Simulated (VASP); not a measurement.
Input of a VASP 6.6.1 run:

The input INCAR:

```
ALGO = Fast
EDIFF = 1E-6
ENCUT = 520
GGA = PE
ISIF = 2
ISMEAR = -1
LASPH = T
LCHARG = T
LELF = T
LREAL = F
LVHAR = T
LWAVE = F
NBANDS = 48
NELM = 100
PREC = Accurate
SIGMA = 0.1
```

KPOINTS

```
Automatic mesh
0
Gamma
  4 5 4
  0.5 0.5 0.5
```

File POSCAR:

```
Cu2P2O7
1.0
    5.4141260000     -1.2968780000     -0.8252410000
   -0.2438390000      4.0746770000      0.5375360000
    0.2633590000      0.5365300000      5.5990820000
P O Cu
2 7 2
Direct
    0.1898710000      0.9486160000      0.9845210000
    0.7527740000      0.7676760000      0.1690910000
    0.4238630000      0.5984860000      0.9350400000
    0.1049320000      0.7959780000      0.3675920000
    0.4172770000      0.2760160000      0.2357580000
    0.9974170000      0.2985310000      0.1737320000
    0.0906170000      0.5029740000      0.7998980000
    0.3872070000      0.6981310000      0.2946430000
    0.3579550000      0.8024680000      0.6089280000
    0.9042540000      0.0450600000      0.5843800000
    0.5563010000      0.3760100000      0.6388630000
```

Potentials or basis: VASP PAW PBE potentials, release 64 (P, O, Cu).

Run with:

```bash
$ cat potpaw_PBE.64/P/POTCAR potpaw_PBE.64/O/POTCAR potpaw_PBE.64/Cu/POTCAR > POTCAR
$ mpirun -np 1 vasp_std > vasp.out
```

Task: Estimate the band gap on the k mesh.

Result: None (metal or under the smearing width).

Task: Predict the largest force.

Result: 3.991 eV/Å.

Task: Predict the pressure.

Result: -0.1 GPa.

Stress tensor (GPa, compression positive):
```
 1.29 -5.86 -0.86
-5.86 -4.15 -4.31
-0.86 -4.31  2.69
```

Caveat: the run has no spin polarisation; semilocal functionals often make such compounds metallic where correlation or magnetic order opens a gap, which also shifts bond lengths. With open d or f shells a metallic result of PBE can be an artefact of self-interaction; +U or a hybrid may open a gap.

Run time: the PBE single point behind this (11 atoms in its input) took 7.5 min of wall time on one MPI rank of Intel Xeon Platinum 8488C (Sapphire Rapids). The host was shared with other jobs, which can slow a run.
